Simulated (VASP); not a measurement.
# Al4Bi3As (P-43m) in VASP: single point with HSE06

Aim: the single point of Al4Bi3As with HSE06.

Program: VASP 6.6.1. These are calculated values, not measurements. Logs are shortened: lines on timing, memory, paths and dates and some standing lists are left out, and cuts for length are marked.

## Step 1: The cell of the first run

The structure is cubic, space group P-43m (No. 215). The conventional cell has a = 6.189 Å, b = 6.189 Å, c = 6.189 Å, α = 90.00°, β = 90.00°, γ = 90.00°. As (site symmetry -43m) has 4 Al at 2.54 Å within 3.3 Å. Al (site symmetry 3m) has 1 As at 2.54 Å and 3 Bi at 2.73 Å within 3.3 Å. Within 3.6 Å of Bi (site symmetry -42m) lie 4 Al at 2.73 Å.

## Step 2: Single point, HSE06

Input file POSCAR:

```
Al4Bi3As
1.0
    6.1887901458      0.0000000000      0.0000000000
    0.0000000000      6.1887901458      0.0000000000
    0.0000000000      0.0000000000      6.1887901458
As Al Bi
1 4 3
Direct
    0.0000000000      0.0000000000      0.0000000000
    0.7632712658      0.7632712658      0.7632712658
    0.2367287342      0.2367287342      0.7632712658
    0.2367287342      0.7632712658      0.2367287342
    0.7632712658      0.2367287342      0.2367287342
    0.5000000000      0.5000000000      0.0000000000
    0.5000000000      0.0000000000      0.5000000000
    0.0000000000      0.5000000000      0.5000000000
```

Input file INCAR.step1:

```
SYSTEM = Al4Bi3As
PREC = Accurate
ENCUT = 400
EDIFF = 1E-5
ISMEAR = -1
SIGMA = 0.02
LREAL = .FALSE.
LASPH = .TRUE.
NELM = 120
ALGO = Normal
ISIF = 2
LWAVE = .TRUE.
LCHARG = .FALSE.
GGA = PE
NBANDS = 46
GGA_COMPAT = .FALSE.
```

Input file INCAR.step2:

```
SYSTEM = Al4Bi3As
PREC = Accurate
ENCUT = 400
EDIFF = 1E-6
ISMEAR = -1
SIGMA = 0.02
LREAL = .FALSE.
LASPH = .TRUE.
NELM = 120
ALGO = Normal
ISIF = 2
LWAVE = .FALSE.
LCHARG = .FALSE.
GGA = PE
LHFCALC = .TRUE.
HFSCREEN = 0.2079
PRECFOCK = Normal
ISTART = 1
NBANDS = 46
GGA_COMPAT = .FALSE.
```

Input file KPOINTS:

```
Automatic mesh
0
G
  2 2 2
  0 0 0
```

Potentials or basis: VASP PAW PBE potentials, release 64 (As_d, Al, Bi_d).

Started as:

```
cat potpaw_PBE.64/As_d/POTCAR potpaw_PBE.64/Al/POTCAR potpaw_PBE.64/Bi_d/POTCAR > POTCAR
cp INCAR.step1 INCAR
mpirun -np 1 vasp_std > vasp.out
cp INCAR.step2 INCAR
mpirun -np 1 vasp_std > vasp.out
```

OUTCAR:

```text
SYSTEM = Al4Bi3As
   PREC = Accurate
   ENCUT = 400
   EDIFF = 1E-6
   ISMEAR = -1
   LREAL = .FALSE.
   LASPH = .TRUE.
   NELM = 120
   ISIF = 2
   GGA = PE
   LHFCALC = .TRUE.
   HFSCREEN = 0.2079
   PRECFOCK = Normal
   ISTART = 1

 ion  position               nearest neighbor table
   1  0.000  0.000  0.000-   2 2.54   3 2.54   4 2.54   5 2.54
   2  0.763  0.763  0.763-   1 2.54   6 2.73   7 2.73   8 2.73
   3  0.237  0.237  0.763-   1 2.54   6 2.73   7 2.73   8 2.73
   4  0.237  0.763  0.237-   1 2.54   6 2.73   7 2.73   8 2.73
   5  0.763  0.237  0.237-   1 2.54   6 2.73   7 2.73   8 2.73
   6  0.500  0.500  0.000-   2 2.73   3 2.73   4 2.73   5 2.73
   7  0.500  0.000  0.500-   2 2.73   3 2.73   4 2.73   5 2.73
   8  0.000  0.500  0.500-   2 2.73   3 2.73   4 2.73   5 2.73

  LATTYP: Found a simple cubic cell.
 ALAT       =     6.1887901458

  Lattice vectors:

 A1 = (   6.1887901458,   0.0000000000,   0.0000000000)
 A2 = (   0.0000000000,   6.1887901458,   0.0000000000)
 A3 = (   0.0000000000,   0.0000000000,   6.1887901458)

Analysis of symmetry for initial positions (statically):
=====================================================================
 Subroutine PRICEL returns:
 Original cell was already a primitive cell.

 Routine SETGRP: Setting up the symmetry group for a
 simple cubic supercell.

 Subroutine GETGRP returns: Found 24 space group operations
 (whereof 24 operations were pure point group operations)
 out of a pool of 48 trial point group operations.

The static configuration has the point symmetry T_d .

Analysis of symmetry for dynamics (positions and initial velocities):
=====================================================================
 Subroutine PRICEL returns:
 Original cell was already a primitive cell.

 Routine SETGRP: Setting up the symmetry group for a
 simple cubic supercell.

 Subroutine GETGRP returns: Found 24 space group operations
 (whereof 24 operations were pure point group operations)
 out of a pool of 48 trial point group operations.

The dynamic configuration has the point symmetry T_d .

 Subroutine INISYM returns: Found 24 space group operations
 (whereof 24 operations are pure point group operations),
 and found     1 'primitive' translations

[... 92 lines left out ...]
   ISYM   =      3    0-nonsym 1-usesym 2-fastsym
   POTIM  = 0.5000    time-step for ionic-motion
   TEBEG  =    0.0;   TEEND  =   0.0 temperature during run
   PSTRESS=    0.0 pullay stress
   NELECT =      72.0000    total number of electrons
   NUPDOWN=      -1.0000    fix difference up-down
   EMIN   =  10.00;   EMAX   =-10.00  energy-range for DOS
   EFERMI =   0.00;   METHOD = LEGACY
   ISMEAR =    -1;   SIGMA  =   0.02  broadening in eV -4-tet -1-fermi 0-gaus
   EFERMI_NEDOS =   21; number of points for ismear=-14 and -15
   IALGO  =     38    algorithm
   IMIX   =      1    mixing-type and parameters
     AMIX     =   0.40;   BMIX     =  1.00
     AMIX_MAG =   1.60;   BMIX_MAG =  1.00
  volume/ion in A,a.u.               =      29.63       199.95
  Fermi-wavevector in a.u.,A,eV,Ry     =   1.100474  2.079595 16.477250  1.211044
  Thomas-Fermi vector in A             =   2.236886
   LORBIT       =      0    0 simple, 1 ext, 2 COOP (PROOUT), +10 PAW based schemes
   GGA     = PE    functional components
   LHFCALC =     T    Hartree Fock is set to
   PRECFOCK=normal    Normal, Fast or Accurate (Low or Medium for compatibility)
   ENCUT4O =  -1.0   cutoff for four orbital integrals eV
   NKREDX  =     1    reduce k-point grid by
   NKREDY  =     1    reduce k-point grid by
   NKREDZ  =     1    reduce k-point grid by
   AEXX    =    0.2500 exact exchange contribution
   HFSCREEN=    0.2079 screening length (either q_TF or 0.3 A-1)
   HFSCREENC=   0.2079 screening length for correlation (either q_TF or 0.3 A-1)
   ENCUTFOCK=  -1.0 apply spherical cutoff to Coloumb kernel
   IVDW    =     0    specifies the selected vdW correction
   LEPSILON=     F    determine dielectric tensor
   LRPA    =     F    only Hartree local field effects (RPA)
 non-spin polarized calculation
  energy-cutoff  :      400.00
  volume of cell :      237.04
 maximum number of plane-waves:      4337
  NGX = 32; NGY = 32; NGZ = 32

 number of electron      71.9999985 magnetization

 Free energy of the ion-electron system (eV)
  ---------------------------------------------------
  ext. energy  EPLUGINS =         0.00000000
  ---------------------------------------------------
  free energy    TOTEN  =       -36.26800636 eV

  energy without entropy =      -36.26800624  energy(sigma->0) =      -36.26800630

 E-fermi :   4.4407     XC(G=0):  -7.3328

 val. band max:        4.1373650056   @ k =   0.0000   0.0000   0.0000
 cond. band min:       4.7219734093   @ k =   0.0000   0.0000   0.0000
 fundamental gap:      0.5846084037
 Fermi energy:         4.4406553006

 k-point     1 :       0.0000    0.0000    0.0000
  band No.  band energies     occupation
      1     -34.7310      2.00000
      2     -34.7310      2.00000
      3     -34.7310      2.00000
      4     -34.7232      2.00000
      5     -34.7232      2.00000
      6     -19.7127      2.00000
[... 185 lines left out ...]
     45       8.7156      0.00000
     46       8.8155      0.00000

------------------------ aborting loop because EDIFF is reached ----------------------------------------

  FORCE on cell =-STRESS in cart. coord.  units (eV):
  Direction    XX          YY          ZZ          XY          YZ          ZX
  --------------------------------------------------------------------------------------
  -------------------------------------------------------------------------------------
  Total       -0.4704831     -0.4704831     -0.4704831      0.0000000      0.0000000     -0.0000000
  in kB       -3.1800751     -3.1800751     -3.1800751      0.0000000      0.0000000     -0.0000000
  external PRESSURE =      -3.1800751 kB  Pullay stress =       0.0000000 kB

 VOLUME and BASIS-vectors are now :
 -----------------------------------------------------------------------------
  energy-cutoff  :      400.00
  volume of cell :      237.04
      direct lattice vectors                 reciprocal lattice vectors
     6.188790146  0.000000000  0.000000000     0.161582470  0.000000000  0.000000000
     0.000000000  6.188790146  0.000000000     0.000000000  0.161582470  0.000000000
     0.000000000  0.000000000  6.188790146     0.000000000  0.000000000  0.161582470

 POSITION                                       TOTAL-FORCE (eV/Angst)
 -----------------------------------------------------------------------------------
      0.00000      0.00000      0.00000         0.000000     -0.000000     -0.000000
      4.72373      4.72373      4.72373        -0.047790     -0.047790     -0.047790
      1.46506      1.46506      4.72373         0.047790      0.047790     -0.047790
      1.46506      4.72373      1.46506         0.047790     -0.047790      0.047790
      4.72373      1.46506      1.46506        -0.047790      0.047790      0.047790
      3.09440      3.09440      0.00000         0.000000      0.000000     -0.000000
      3.09440      0.00000      3.09440        -0.000000     -0.000000     -0.000000
      0.00000      3.09440      3.09440        -0.000000      0.000000     -0.000000
 -----------------------------------------------------------------------------------
    total drift:                                0.000017      0.000000     -0.000000

  FREE ENERGIE OF THE ION-ELECTRON SYSTEM (eV)
  ---------------------------------------------------
  free  energy   TOTEN  =       -36.2680063621 eV

  energy  without entropy=      -36.2680062405  energy(sigma->0) =      -36.26800630
```

OUTCAR.step1:

```text
SYSTEM = Al4Bi3As
   PREC = Accurate
   ENCUT = 400
   EDIFF = 1E-5
   ISMEAR = -1
   LREAL = .FALSE.
   LASPH = .TRUE.
[... 416 lines left out ...]
      3.09440      3.09440      0.00000        -0.000000     -0.000000      0.000000
      3.09440      0.00000      3.09440        -0.000000      0.000000      0.000000
      0.00000      3.09440      3.09440        -0.000000      0.000000      0.000000
 -----------------------------------------------------------------------------------
    total drift:                               -0.000000     -0.000000     -0.000000

  FREE ENERGIE OF THE ION-ELECTRON SYSTEM (eV)
  ---------------------------------------------------
  free  energy   TOTEN  =       -30.8593583692 eV

  energy  without entropy=      -30.8488201735  energy(sigma->0) =      -30.85408927
```

It took 14 min on 1 thread of Intel Xeon 6975P-C (Granite Rapids), shared host; peak memory 0.41 GiB.

What came out:

| Property | Result |
| --- | --- |
| Free energy | -36.2680 eV |
| Pressure | -0.3 GPa |
| Largest force | 0.083 eV/Å |
| Band gap on the k mesh | 0.58 eV |

Forces in eV/Å, atoms in the order of the input:
```
As   0.000  0.000  0.000
Al  -0.048 -0.048 -0.048
Al   0.048  0.048 -0.048
Al   0.048 -0.048  0.048
Al  -0.048  0.048  0.048
Bi   0.000  0.000  0.000
Bi   0.000  0.000  0.000
Bi   0.000  0.000  0.000
```

Levels at points of the mesh, in eV from the valence-band top:
| k point | band 34 | band 35 | band 36 | band 37 | band 38 | band 39 |
| --- | --- | --- | --- | --- | --- | --- |
| (0.00, 0.00, 0.00) | 0.00 | 0.00 | 0.00 | 0.58 | 1.29 | 1.29 |
| (0.50, 0.00, 0.00) | -1.90 | -1.20 | -1.20 | 2.13 | 2.25 | 3.13 |
| (0.50, 0.50, 0.00) | -1.54 | -0.95 | -0.57 | 2.57 | 2.62 | 3.15 |
| (0.50, 0.50, 0.50) | -0.83 | -0.51 | -0.51 | 1.01 | 1.42 | 1.42 |

Caveat: the k points lie up to 0.51 Å⁻¹ apart; the PAW data sets were made with another functional, which shifts forces and pressure a little; spin-orbit coupling is left out, which moves the levels of the heavy elements.
